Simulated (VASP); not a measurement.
# BaIrO3 (P1) in VASP: single point with PBE+U

Aim: the single point of BaIrO3 with PBE+U.

All numbers are computed with VASP 6.6.1; they aren't measurements. Logs are shortened: lines on timing, memory, paths and dates and some standing lists are left out, and cuts for length are marked.

## 1. The cell of the first run

The typed cell holds 5 atoms: a = 4.138 Å, b = 4.144 Å, c = 4.167 Å, α = 90.17°, β = 89.77°, γ = 89.55°.

## 2. Single point, PBE+U, collinear spin

The input, INCAR:

```
SYSTEM = BaIrO3
PREC = Accurate ; ENCUT = 520
EDIFF = 1E-7 ; ISMEAR = -1
SIGMA = 0.1423 ; LREAL = .FALSE.
LASPH = .TRUE. ; NELM = 150
ALGO = Normal ; ISIF = 2
LWAVE = .FALSE. ; LCHARG = .FALSE.
ISPIN = 2 ; MAGMOM = -0.33 0 -0.09 -0.1 -0.09
LORBIT = 11 ; LMAXMIX = 4
LDAU = .TRUE. ; LDAUTYPE = 1
LDAUL = 2 -1 -1 ; LDAUU = 2.02 0 0
LDAUJ = 0.8 0 0 ; LDAUPRINT = 1
GGA = PE ; NBANDS = 30
```

The input, KPOINTS:

```
regular mesh
0
G
  4 4 4
  0 0 0
```

The input, POSCAR:

```
BaIrO3
1.0
    4.1378120000      0.0161250000      0.0083180000
    0.0161250000      4.1443960000     -0.0062710000
    0.0083180000     -0.0062710000      4.1672100000
Ir Ba O
1 1 3
Direct
    0.9971920000      0.0064790000      0.9980480000
    0.4944550000      0.4946090000      0.4949180000
    0.4962280000      0.9885300000      0.0039560000
    0.0028920000      0.4937300000      0.0053560000
    0.9860590000      0.9988050000      0.4989690000
```

Potentials or basis: VASP PAW PBE potentials, release 64 (Ir, Ba_sv, O).

Command:

```sh
$ cat potpaw_PBE.64/Ir/POTCAR potpaw_PBE.64/Ba_sv/POTCAR potpaw_PBE.64/O/POTCAR > POTCAR
$ mpirun -np 1 vasp_std > vasp.out
```

OUTCAR:

```text
SYSTEM = BaIrO3
   PREC = Accurate
   ENCUT = 520
   EDIFF = 1E-7
   ISMEAR = -1
   LREAL = .FALSE.
   LASPH = .TRUE.
   NELM = 150
   ISIF = 2
   ISPIN = 2
   LORBIT = 11
   GGA = PE

 ion  position               nearest neighbor table
   1  0.997  0.006  0.998-   4 2.02   3 2.07   3 2.07   5 2.08   5 2.09   4 2.13   2 3.55   2 3.56
                             2 3.57   2 3.58   2 3.61   2 3.61   2 3.63   2 3.65
   2  0.494  0.495  0.495-   5 2.88   4 2.89   3 2.90   4 2.92   3 2.93   5 2.93   4 2.94   3 2.94
                             5 2.95   5 2.95   3 2.99   4 3.00   1 3.55   1 3.56   1 3.57   1 3.58
   3  0.496  0.989  0.004-   1 2.07   1 2.07   2 2.90   2 2.93   2 2.94   2 2.99
   4  0.003  0.494  0.005-   1 2.02   1 2.13   2 2.89   2 2.92   2 2.94   2 3.00
   5  0.986  0.999  0.499-   1 2.08   1 2.09   2 2.88   2 2.93   2 2.95   2 2.95

  LATTYP: Found a triclinic cell.
 ALAT       =     5.8683975102
 B/A-ratio  =     0.7101126011
 C/A-ratio  =     1.0018428069
 COS(alpha) =     0.0006935555
 COS(beta)  =     0.5022037282
 COS(gamma) =     0.7079867323

  Lattice vectors:

 A1 = (   0.0244430000,   4.1381250000,   4.1609390000)
 A2 = (   0.0083180000,  -0.0062710000,   4.1672100000)
 A3 = (   4.1539370000,   4.1605210000,   0.0020470000)

Analysis of symmetry for initial positions (statically):
=====================================================================
 Subroutine PRICEL returns:
 Original cell was already a primitive cell.

 Routine SETGRP: Setting up the symmetry group for a
 triclinic supercell.

 Subroutine GETGRP returns: Found  1 space group operations
 (whereof  1 operations were pure point group operations)
 out of a pool of  2 trial point group operations.

The static configuration has the point symmetry C_1 .

Analysis of symmetry for dynamics (positions and initial velocities):
=====================================================================
 Subroutine PRICEL returns:
 Original cell was already a primitive cell.

 Routine SETGRP: Setting up the symmetry group for a
 triclinic supercell.

 Subroutine GETGRP returns: Found  1 space group operations
 (whereof  1 operations were pure point group operations)
 out of a pool of  2 trial point group operations.

The dynamic configuration has the point symmetry C_1 .

Analysis of structural, dynamic, and magnetic symmetry:
=====================================================================
 Subroutine PRICEL returns:
 Original cell was already a primitive cell.

 Routine SETGRP: Setting up the symmetry group for a
 triclinic supercell.

 Subroutine GETGRP returns: Found  1 space group operations
 (whereof  1 operations were pure point group operations)
 out of a pool of  2 trial point group operations.

The overall configuration has the point symmetry C_1 .

 Subroutine INISYM returns: Found  1 space group operations
 (whereof  1 operations are pure point group operations),
 and found     1 'primitive' translations

----------------------------------------------------------------------------------------

                                     Primitive cell

  volume of cell :      71.4608

  direct lattice vectors                    reciprocal lattice vectors
     4.137812000  0.016125000  0.008318000     0.241678259 -0.000941053 -0.000483820
     0.016125000  4.144396000 -0.006271000    -0.000941053  0.241293897  0.000364988
     0.008318000 -0.006271000  4.167210000    -0.000483820  0.000364988  0.239970223

  length of vectors
     4.137851780  4.144432114  4.167223020     0.241680575  0.241296009  0.239970988

  position of ions in fractional coordinates (direct lattice)
     0.997192000  0.006479000  0.998048000
     0.494455000  0.494609000  0.494918000
     0.496228000  0.988530000  0.003956000
     0.002892000  0.493730000  0.005356000
[... 94 lines left out ...]
   EMIN   =  10.00;   EMAX   =-10.00  energy-range for DOS
   EFERMI =   0.00;   METHOD = LEGACY
   ISMEAR =    -1;   SIGMA  =   0.14  broadening in eV -4-tet -1-fermi 0-gaus
   EFERMI_NEDOS =   21; number of points for ismear=-14 and -15
   IALGO  =     38    algorithm
   IMIX   =      4    mixing-type and parameters
     AMIX     =   0.40;   BMIX     =  1.00
     AMIX_MAG =   1.60;   BMIX_MAG =  1.00
  volume/ion in A,a.u.               =      14.29        96.45
  Fermi-wavevector in a.u.,A,eV,Ry     =   1.314577  2.484190 23.512403  1.728113
  Thomas-Fermi vector in A             =   2.444820
   LORBIT       =     11    0 simple, 1 ext, 2 COOP (PROOUT), +10 PAW based schemes
 LDA+U is selected, type is set to LDAUTYPE =  1
   angular momentum for each species LDAUL =     2   -1   -1
   U (eV)           for each species LDAUU =   2.0  0.0  0.0
   J (eV)           for each species LDAUJ =   0.8  0.0  0.0
   GGA     = PE    functional components
   LHFCALC =     F    Hartree Fock is set to
   AEXX    =    0.0000 exact exchange contribution
   IVDW    =     0    specifies the selected vdW correction
   LEPSILON=     F    determine dielectric tensor
   LRPA    =     F    only Hartree local field effects (RPA)
 spin polarized calculation
  energy-cutoff  :      520.00
  volume of cell :       71.46
 maximum number of plane-waves:      1946
 NGX is ok and might be reduce to    32
   NGX = 15   NGY = 15   NGZ = 15

atom =   1  type =  1  l = 2

 onsite density matrix

spin component  1

  0.7179 -0.0003  0.0011 -0.0013  0.0005
 -0.0003  0.7242  0.0005 -0.0003 -0.0005
  0.0011  0.0005  0.4770 -0.0004  0.0006
 -0.0013 -0.0003 -0.0004  0.7272 -0.0005
  0.0005 -0.0005  0.0006 -0.0005  0.4778

spin component  2

  0.9083  0.0002  0.0025 -0.0002  0.0008
  0.0002  0.9076  0.0009  0.0005 -0.0003
  0.0025  0.0009  0.4992 -0.0007  0.0006
 -0.0002  0.0005 -0.0007  0.9075 -0.0010
  0.0008 -0.0003  0.0006 -0.0010  0.4945

 occupancies and eigenvectors

  o =  0.4767  v =  0.0030  0.0027 -0.8770 -0.0005  0.4805  0.0000  0.0000  0.0000  0.0000  0.0000      0.0000  0.0000  0.0000  0.0000  0.0000  0.0000  0.0000  0.0000  0.0000  0.0000
  o =  0.4781  v = -0.0041  0.0009  0.4805  0.0025  0.8770  0.0000  0.0000  0.0000  0.0000  0.0000      0.0000  0.0000  0.0000  0.0000  0.0000  0.0000  0.0000  0.0000  0.0000  0.0000
  o =  0.4945  v =  0.0000  0.0000  0.0000  0.0000  0.0000 -0.0012  0.0009 -0.1223  0.0022  0.9925      0.0000  0.0000  0.0000  0.0000  0.0000  0.0000  0.0000  0.0000  0.0000  0.0000
  o =  0.4992  v =  0.0000  0.0000  0.0000  0.0000  0.0000  0.0062  0.0020 -0.9925 -0.0019 -0.1223      0.0000  0.0000  0.0000  0.0000  0.0000  0.0000  0.0000  0.0000  0.0000  0.0000
  o =  0.7178  v = -0.9901 -0.0465 -0.0044 -0.1325 -0.0017  0.0000  0.0000  0.0000  0.0000  0.0000      0.0000  0.0000  0.0000  0.0000  0.0000  0.0000  0.0000  0.0000  0.0000  0.0000
  o =  0.7242  v = -0.0582  0.9946  0.0016  0.0857 -0.0024  0.0000  0.0000  0.0000  0.0000  0.0000      0.0000  0.0000  0.0000  0.0000  0.0000  0.0000  0.0000  0.0000  0.0000  0.0000
  o =  0.7274  v =  0.1278  0.0925  0.0024 -0.9875  0.0020  0.0000  0.0000  0.0000  0.0000  0.0000      0.0000  0.0000  0.0000  0.0000  0.0000  0.0000  0.0000  0.0000  0.0000  0.0000
  o =  0.9070  v =  0.0000  0.0000  0.0000  0.0000  0.0000 -0.1907  0.6562  0.0014 -0.7301  0.0009      0.0000  0.0000  0.0000  0.0000  0.0000  0.0000  0.0000  0.0000  0.0000  0.0000
  o =  0.9081  v =  0.0000  0.0000  0.0000  0.0000  0.0000  0.1460 -0.7165  0.0005 -0.6822  0.0024      0.0000  0.0000  0.0000  0.0000  0.0000  0.0000  0.0000  0.0000  0.0000  0.0000
  o =  0.9084  v =  0.0000  0.0000  0.0000  0.0000  0.0000 -0.9707 -0.2367 -0.0064  0.0408 -0.0018      0.0000  0.0000  0.0000  0.0000  0.0000  0.0000  0.0000  0.0000  0.0000  0.0000

 number of electron      37.0000002 magnetization      -0.9920275

 Free energy of the ion-electron system (eV)
  ---------------------------------------------------
  ext. energy  EPLUGINS =         0.00000000
  ---------------------------------------------------
  free energy    TOTEN  =       -31.82600449 eV

  energy without entropy =      -31.61178696  energy(sigma->0) =      -31.71889572

 E-fermi :   4.1960     XC(G=0): -11.0135

 val. band max:        4.1936139195   @ k =   0.2500   0.5000   0.5000
 cond. band min:       4.2073447154   @ k =   0.0000   0.5000   0.5000
 fundamental gap:      0.0137307959
 Fermi energy:         4.1959878396

 spin component 1

 k-point     1 :       0.0000    0.0000    0.0000
  band No.  band energies     occupation
      1     -22.1693      1.00000
      2     -14.3244      1.00000
      3     -13.6238      1.00000
      4     -13.5548      1.00000
      5      -7.3295      1.00000
      6      -7.3142      1.00000
[... 1577 lines left out ...]
     29      16.9023      0.00000
     30      17.4654      0.00000

 [... further k-points ...]

------------------------ aborting loop because EDIFF is reached ----------------------------------------

  FORCE on cell =-STRESS in cart. coord.  units (eV):
  Direction    XX          YY          ZZ          XY          YZ          ZX
  --------------------------------------------------------------------------------------
  -------------------------------------------------------------------------------------
  Total       -2.9070196     -2.6789747     -3.0443847     -0.2235679      0.0853580     -0.1000894
  in kB      -65.1764175    -60.0635679    -68.2561911     -5.0124718      1.9137564     -2.2440393
  external PRESSURE =     -64.4987255 kB  Pullay stress =       0.0000000 kB

 VOLUME and BASIS-vectors are now :
 -----------------------------------------------------------------------------
  energy-cutoff  :      520.00
  volume of cell :       71.46
      direct lattice vectors                 reciprocal lattice vectors
     4.137812000  0.016125000  0.008318000     0.241678259 -0.000941053 -0.000483820
     0.016125000  4.144396000 -0.006271000    -0.000941053  0.241293897  0.000364988
     0.008318000 -0.006271000  4.167210000    -0.000483820  0.000364988  0.239970223

 POSITION                                       TOTAL-FORCE (eV/Angst)
 -----------------------------------------------------------------------------------
      4.13460      0.03667      4.16733        -0.061136     -0.497994     -0.011702
      2.05805      2.05473      2.06344         0.023403      0.122074      0.061957
      2.06927      4.10484      0.01441         0.008522      0.037625     -0.045768
      0.01997      2.04623      0.01925        -0.035406      0.362032     -0.053489
      4.10038      4.15221      2.08125         0.064617     -0.023737      0.049003
 -----------------------------------------------------------------------------------
    total drift:                               -0.000313      0.000047     -0.000084

  FREE ENERGIE OF THE ION-ELECTRON SYSTEM (eV)
  ---------------------------------------------------
  free  energy   TOTEN  =       -31.8260044868 eV

  energy  without entropy=      -31.6117869609  energy(sigma->0) =      -31.71889572

 total charge

# of ion       s       p       d       tot
------------------------------------------
    1        0.509   0.646   6.788   7.943
    2        1.999   5.632   0.260   7.891
    3        1.553   3.400   0.000   4.954
    4        1.553   3.402   0.000   4.955
    5        1.554   3.396   0.000   4.950
--------------------------------------------------
tot          7.168  16.476   7.048  30.693

 magnetization (x)

# of ion       s       p       d       tot
------------------------------------------
    1       -0.004   0.001  -0.592  -0.595
    2       -0.001  -0.003  -0.001  -0.005
    3       -0.003  -0.110   0.000  -0.112
    4       -0.003  -0.112   0.000  -0.115
    5       -0.003  -0.101   0.000  -0.104
--------------------------------------------------
tot         -0.013  -0.325  -0.594  -0.931
```

It took 1.8 min on 1 thread of Intel Xeon Platinum 8488C (Sapphire Rapids), shared host; peak memory 0.29 GiB.

Results:

```yaml
Free_energy: -31.8260 eV
Pressure: -6.4 GPa
Largest_force: 0.502 eV/Å
Band_gap_on_the_k_mesh: zero (filled and empty bands overlap)
Net_moment: -0.99 μB per cell
Site_moments: Ir -0.59; Ba -0.01; O -0.11, -0.12, -0.10 μB
Valence_electrons_inside_the_program's_atomic_spheres: Ir 7.94; Ba 7.89; O 4.95, 4.96 (each value once)
```

Forces on the atoms (eV/Å):
```
Ir  -0.061 -0.498 -0.012
Ba   0.023  0.122  0.062
O    0.009  0.038 -0.046
O   -0.035  0.362 -0.053
O    0.065 -0.024  0.049
```

Stress tensor (GPa, compression positive):
```
-6.52 -0.50 -0.22
-0.50 -6.01  0.19
-0.22  0.19 -6.83
```

Eigenvalues of the final occupation matrices:
```
    site  spin  trace               eigenvalues
site 1 d     1   3.12  0.48 0.48 0.72 0.72 0.73
site 1 d     2   3.72  0.49 0.50 0.91 0.91 0.91
```

Caveat: the k points lie up to 0.38 Å⁻¹ apart, too coarse for converged energies and pressures of a metal; spin-orbit coupling is left out, which moves the levels of the heavy elements.
